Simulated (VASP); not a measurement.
Computed with HSE06 screened hybrid, VASP's PBE PAW potentials (set 64) (plane waves; VASP).

VASP input:

**INCAR**
```
SYSTEM = Mg32O31
PREC = Normal
ENCUT = 400
EDIFF = 1E-5
NELM = 50
ALGO = Normal
LREAL = Auto
LASPH = .TRUE.
ISMEAR = 0
SIGMA = 0.05
GGA = PE
LWAVE = .FALSE.
LCHARG = .FALSE.
NELMIN = 4
ISYM = 0
NELECT = 248.0
HFSCREEN = 0.2
AEXX = 0.25
LHFCALC = .TRUE.
PRECFOCK = Fast
ISIF = 0
```

**POSCAR**
```
Mg32O31
1
    8.4869590160     0.0000000000     0.0000000000
    0.0000000000     8.4869590160     0.0000000000
    0.0000000000     0.0000000000     8.4869590160
Mg O
32 31
Direct
  0.4998910867   0.9995347975   0.9970688865
  0.7498866048   0.2499299800   0.0001645004
  0.7522891173   0.9996790998   0.2499401839
  0.9999287643   0.9998451563   0.9986438765
  0.2501382129   0.2498159735   0.0001911114
  0.5002862835   0.4995794230   0.9794698162
  0.7498557208   0.7496818052   0.0001687137
  0.2471166378   0.9997779215   0.2499471708
  0.4998215101   0.2291481304   0.2496620032
  0.7704285051   0.4999393321   0.2501035939
  0.4998205070   0.9996844874   0.5024406812
  0.7498882583   0.2498833018   0.4998212546
  0.7512954989   0.9997785195   0.7499801739
  0.0001549505   0.4998254690   0.9975638024
  0.2501368502   0.7494827570   0.0001856074
  0.9997627191   0.2472425876   0.2500905220
  0.2294972747   0.4995919267   0.2501447334
  0.4996369574   0.7701241364   0.2498079674
  0.9998654830   0.9998686039   0.5015335066
  0.2500527947   0.2498227254   0.4997883821
  0.5002175130   0.4995273593   0.5202919215
  0.7498091604   0.7497822914   0.4998401897
  0.2486370612   0.9997787198   0.7499657206
  0.5000679091   0.2470787260   0.7498634191
  0.7527687373   0.4998894203   0.7500528589
  0.9999679200   0.7524885369   0.2501258565
  0.0000852019   0.4999008114   0.5028153679
  0.2500497790   0.7496052179   0.4998586322
  0.0000119939   0.2486031064   0.7501126307
  0.2477028894   0.4996725063   0.7500596081
  0.5000083133   0.7522120106   0.7498093286
  0.0000993082   0.7511871362   0.7501066603
  0.7437263618   0.2559563859   0.2499664214
  0.9999908784   0.4998203730   0.2501679061
  0.9998856437   0.2513595627   0.4985712942
  0.2558503878   0.2556524110   0.2499975951
  0.7437545157   0.7436899692   0.2500306778
  0.9996679307   0.9998286464   0.2500843013
  0.5000133039   0.2557721839   0.4935942766
  0.7441221701   0.4998153078   0.4940528598
  0.9999411089   0.7483633121   0.4985790364
  0.7485119971   0.2513900307   0.7499411932
  0.0002424181   0.4998876001   0.7502133414
  0.9999422461   0.2514327029   0.0016442908
  0.2558425802   0.7438582492   0.2500061115
  0.4997667837   0.9995891764   0.2498043038
  0.2562382166   0.4996398487   0.4938206336
  0.4998998315   0.7434546722   0.4935802022
  0.7483296062   0.9998470622   0.4983961296
  0.2516033948   0.2513623815   0.7499751091
  0.5001811275   0.4996241780   0.7498444662
  0.7484645439   0.7482651290   0.7499943978
  0.9999823137   0.9998776435   0.7500864253
  0.5000776095   0.2555324382   0.0059221702
  0.7440481910   0.4998051166   0.0062815649
  0.0000118136   0.7482488424   0.0016606297
  0.2513697611   0.9997277743   0.4984836856
  0.2515922538   0.7481412489   0.7500060534
  0.4999438395   0.9996349673   0.7497303906
  0.2564758163   0.4996644089   0.0065184641
  0.4999179980   0.7436631246   0.0059272489
  0.7484518900   0.9997681618   0.0014980954
  0.2513689430   0.9996741140   0.0014050423
```

### KPOINTS
```
kpoints
0
G
 1 1 1
0 0 0
```

POTCAR, in this order: Mg O (PBE.64 set). Program: vasp_gam. Read from the step before: WAVECAR.

Output of the run:

### OSZICAR
```
       N       E                     dE             d eps       ncg     rms          rms(c)
DAV:   1    -0.452567603228E+03   -0.45257E+03   -0.76129E+00   312   0.794E+00    0.165E+00
DAV:   2    -0.452628464116E+03   -0.60861E-01   -0.16966E-01   333   0.984E-01    0.107E+00
DAV:   3    -0.452607539347E+03    0.20925E-01   -0.17162E-02   333   0.307E-01    0.683E-01
DAV:   4    -0.452602538606E+03    0.50007E-02   -0.49096E-03   333   0.178E-01    0.444E-01
DAV:   5    -0.452600754819E+03    0.17838E-02   -0.88694E-04   345   0.111E-01    0.257E-01
DAV:   6    -0.452600141794E+03    0.61303E-03   -0.28638E-04   345   0.619E-02    0.146E-01
DAV:   7    -0.452599937046E+03    0.20475E-03   -0.81551E-05   345   0.345E-02    0.852E-02
DAV:   8    -0.452599868632E+03    0.68414E-04   -0.32512E-05   282   0.213E-02    0.516E-02
DAV:   9    -0.452599846739E+03    0.21893E-04   -0.14797E-05   234   0.155E-02    0.313E-02
DAV:  10    -0.452599840189E+03    0.65501E-05   -0.72177E-06   201   0.104E-02
   1 F= -.45259984E+03 E0= -.45259984E+03  d E =-.255244E-19
```

### OUTCAR
```
------------------------ aborting loop because EDIFF is reached ----------------------------------------
  volume of cell :      611.30
      direct lattice vectors                 reciprocal lattice vectors
     8.486959016  0.000000000  0.000000000     0.117827834  0.000000000  0.000000000
     0.000000000  8.486959016  0.000000000     0.000000000  0.117827834  0.000000000
     0.000000000  0.000000000  8.486959016     0.000000000  0.000000000  0.117827834
  FREE ENERGIE OF THE ION-ELECTRON SYSTEM (eV)
  ---------------------------------------------------
  free  energy   TOTEN  =      -452.5998401891 eV

  energy  without entropy=     -452.5998401891  energy(sigma->0) =     -452.59984019

  exchange ACFDT corr.  =         0.00000000  see jH, gK, PRB 81, 115126
```
(Selected blocks of OUTCAR.)

**OUTCAR**
```
 val. band max:        1.6655496024   @ k =   0.0000   0.0000   0.0000

 cond. band min:       5.5067038521   @ k =   0.0000   0.0000   0.0000


 Fermi energy:         1.9916931575

 k-point     1 :       0.0000    0.0000    0.0000
  band No.  band energies     occupation
      1     -16.9506      2.00000
      2     -16.3556      2.00000
      3     -16.3527      2.00000
      4     -16.2005      2.00000
      5     -16.2004      2.00000
      6     -16.1991      2.00000
      7     -16.1509      2.00000
      8     -15.9144      2.00000
      9     -15.9117      2.00000
     10     -15.8258      2.00000
     11     -15.7909      2.00000
     12     -15.7901      2.00000
     13     -15.7882      2.00000
     14     -15.7001      2.00000
     15     -15.6992      2.00000
     16     -15.6981      2.00000
     17     -15.6846      2.00000
     18     -15.6841      2.00000
     19     -15.6832      2.00000
     20     -15.6533      2.00000
     21     -15.5421      2.00000
     22     -15.5410      2.00000
     23     -15.5406      2.00000
     24     -15.4811      2.00000
     25     -15.4786      2.00000
     26     -15.3017      2.00000
     27     -15.2931      2.00000
     28     -15.2925      2.00000
     29     -15.2922      2.00000
     30     -15.2917      2.00000
     31     -15.2912      2.00000
     32      -3.0457      2.00000
     33      -3.0456      2.00000
     34      -3.0455      2.00000
     35      -3.0019      2.00000
     36      -2.4882      2.00000
     37      -2.4876      2.00000
     38      -2.4873      2.00000
     39      -2.3129      2.00000
     40      -1.9853      2.00000
     41      -1.9853      2.00000
     42      -1.9850      2.00000
     43      -1.8968      2.00000
     44      -1.8961      2.00000
     45      -1.8347      2.00000
     46      -1.8343      2.00000
     47      -1.8331      2.00000
     48      -1.7785      2.00000
     49      -1.7775      2.00000
     50      -1.7771      2.00000
     51      -1.3806      2.00000
...
```

The cell is charged, with a uniform compensating background. The supercell is sampled at Γ alone, which is coarse: total energies, pressure and levels can be off, energies of defects by several tenths of an eV.

The cell is a supercell with a defect, built from MgO (rock salt): vac_O, charge +2. The cell's shape comes from a PBE relaxation. The run is not spin-polarised, so no state with unpaired spins was tried.
